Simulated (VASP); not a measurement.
These are PBE GGA, VASP's PBE PAW potentials (set 64) (plane waves; VASP) values and carry that method's errors.

The input files of a VASP run:

**POSCAR**
```
Pb
1
    0.0000000000     2.4945898414     2.4945898414
    2.5134406462    -0.0188508048     2.5134406462
    2.5134406462     2.5134406462    -0.0188508048
Pb
1
Direct
  1.0000000000   0.0000000000   1.0000000000
```

INCAR:
```
# general
SYSTEM   =  Pb
PREC     =  Accurate
ENCUT    =  480
LREAL    =  F
LASPH    =  T

# electronic loop
EDIFF    =  1E-7
NELM     =  100
ALGO     =  Normal
LMAXMIX  =  4

# smearing
ISMEAR   =  1
SIGMA    =  0.1

# functional
GGA      =  PE

# ions
ISIF     =  2

# output
LWAVE    =  F
LCHARG   =  F
```

**KPOINTS**
```
Automatic
0
gamma
 12 12 12
```

POTCAR, in this order: Pb_d (PBE.64 set). Program: vasp_std.

Output of the run:

OUTCAR:
```
 ion  position               nearest neighbor table
   1  0.000  0.000  0.000-
  LATTYP: Found a body centered orthorhombic cell.
 ALAT       =     3.5278827863
 B/A-ratio  =     1.0151133501
 C/A-ratio  =     1.4249003147
 Subroutine PRICEL returns:
 Original cell was already a primitive cell.
 Subroutine GETGRP returns: Found  8 space group operations
The static configuration has the point symmetry D_2h.
The dynamic configuration has the point symmetry D_2h.
 Subroutine INISYM returns: Found  8 space group operations
 Subroutine IBZKPT returns following result:
 Found    280 irreducible k-points:

 Following reciprocal coordinates:
            Coordinates               Weight
  0.000000  0.000000  0.000000      1.000000
  0.083333  0.000000 -0.000000      4.000000
  0.166667  0.000000  0.000000      4.000000
  0.250000  0.000000 -0.000000      4.000000
  0.333333  0.000000 -0.000000      4.000000
  0.416667 -0.000000 -0.000000      4.000000
  0.500000  0.000000 -0.000000      2.000000
  0.000000  0.083333  0.000000      4.000000
  0.083333  0.083333 -0.000000      4.000000
  0.166667  0.083333  0.000000      8.000000
  0.250000  0.083333  0.000000      8.000000
  0.333333  0.083333  0.000000      8.000000
  0.416667  0.083333 -0.000000      8.000000
  0.500000  0.083333  0.000000      8.000000
 -0.416667  0.083333  0.000000      8.000000
 -0.333333  0.083333  0.000000      8.000000
 -0.250000  0.083333  0.000000      8.000000
 -0.166667  0.083333 -0.000000      8.000000
 -0.083333  0.083333 -0.000000      8.000000
  0.000000  0.166667  0.000000      4.000000
  0.083333  0.166667 -0.000000      8.000000
  0.166667  0.166667 -0.000000      4.000000
  0.250000  0.166667  0.000000      8.000000
  0.333333  0.166667 -0.000000      8.000000
  0.416667  0.166667 -0.000000      8.000000
  0.500000  0.166667  0.000000      8.000000
 -0.416667  0.166667  0.000000      8.000000
 -0.333333  0.166667 -0.000000      8.000000
 -0.250000  0.166667  0.000000      8.000000
 -0.166667  0.166667  0.000000      8.000000
 -0.083333  0.166667 -0.000000      8.000000
  0.000000  0.250000 -0.000000      4.000000
  0.083333  0.250000  0.000000      8.000000
  0.166667  0.250000 -0.000000      8.000000
  0.250000  0.250000  0.000000      4.000000
  0.333333  0.250000  0.000000      8.000000
  0.416667  0.250000 -0.000000      8.000000
  0.500000  0.250000  0.000000      8.000000
 -0.416667  0.250000  0.000000      8.000000
 -0.333333  0.250000 -0.000000      8.000000
   k-points           NKPTS =    280   k-points in BZ     NKDIM =    280   number of bands    NBANDS=     11
   number of dos      NEDOS =    301   number of ions     NIONS =      1
   total plane-waves  NPLWV =  21952
   dimension x,y,z NGX =    28 NGY =   28 NGZ =   28
   dimension x,y,z NGXF=    56 NGYF=   56 NGZF=   56
   ions per type =               1
   PREC   = accura    normal or accurate (medium, high low for compatibility)
   ISTART =      0    job   : 0-new  1-cont  2-samecut
   ICHARG =      2    charge: 1-file 2-atom 10-const
   ISPIN  =      1    spin polarized calculation?
   LNONCOLLINEAR =      F non collinear calculations
   LSORBIT =      F    spin-orbit coupling
   INIWAV =      1    electr: 0-lowe 1-rand  2-diag
   ENCUT  =  480.0 eV  35.28 Ry    5.94 a.u.   6.30  6.35  6.35*2*pi/ulx,y,z
   NELM   =    100;   NELMIN=  2; NELMDL= -5     # of ELM steps
   EDIFF  = 0.1E-06   stopping-criterion for ELM
   LREAL  =      F    real-space projection
   NLSPLINE    = F    spline interpolate recip. space projectors
...
```

OSZICAR:
```
       N       E                     dE             d eps       ncg     rms          rms(c)
DAV:   1     0.989901835875E+02    0.98990E+02   -0.70473E+03  6214   0.138E+03
DAV:   2     0.983426080933E+00   -0.98007E+02   -0.96185E+02  6325   0.314E+02
DAV:   3    -0.345259556355E+01   -0.44360E+01   -0.44128E+01  7184   0.789E+01
DAV:   4    -0.355667347433E+01   -0.10408E+00   -0.10403E+00  7474   0.135E+01
DAV:   5    -0.356119746145E+01   -0.45240E-02   -0.45238E-02  7850   0.249E+00    0.482E-01
DAV:   6    -0.355333972910E+01    0.78577E-02   -0.13884E-02  7563   0.220E+00    0.244E-01
DAV:   7    -0.355162309134E+01    0.17166E-02   -0.60974E-03  7351   0.138E+00    0.872E-02
DAV:   8    -0.355161743205E+01    0.56593E-05   -0.38792E-04  7145   0.374E-01    0.104E-02
DAV:   9    -0.355161413472E+01    0.32973E-05   -0.10915E-05  8068   0.617E-02    0.502E-03
DAV:  10    -0.355161317918E+01    0.95554E-06   -0.11606E-06  6601   0.111E-02    0.355E-04
DAV:  11    -0.355161319489E+01   -0.15708E-07   -0.38868E-08  4061   0.324E-03
   1 F= -.35516132E+01 E0= -.35515060E+01  d E =-.321565E-03
```

**OUTCAR**
```
------------------------ aborting loop because EDIFF is reached ----------------------------------------
  FORCE on cell =-STRESS in cart. coord.  units (eV):
  Direction    XX          YY          ZZ          XY          YZ          ZX
  --------------------------------------------------------------------------------------
  Total        0.0954029      0.1124225      0.1124225      0.0000000     -0.0494849      0.0000000
  in kB        4.8134970      5.6722127      5.6722127      0.0000000     -2.4967330      0.0000000
  external PRESSURE =       5.3859741 kB  Pullay stress =       0.0000000 kB
  volume of cell :       31.75
      direct lattice vectors                 reciprocal lattice vectors
     0.000000000  2.494589841  2.494589841    -0.198930498  0.200433751  0.200433751
     2.513440646 -0.018850805  2.513440646     0.198930498 -0.197449626  0.197449626
     2.513440646  2.513440646 -0.018850805     0.198930498  0.197449626 -0.197449626
 POSITION                                       TOTAL-FORCE (eV/Angst)
 -----------------------------------------------------------------------------------
      0.00000      0.00000      0.00000         0.000000      0.000000      0.000000
 -----------------------------------------------------------------------------------
    total drift:                               -0.000000     -0.000000      0.000000
  FREE ENERGIE OF THE ION-ELECTRON SYSTEM (eV)
  ---------------------------------------------------
  free  energy   TOTEN  =        -3.5516131949 eV

  energy  without entropy=       -3.5512916300  energy(sigma->0) =       -3.55150601
```
(Selected blocks of OUTCAR.)

The compound is Pb in the fcc structure. This cell was strained or had an atom moved on purpose.
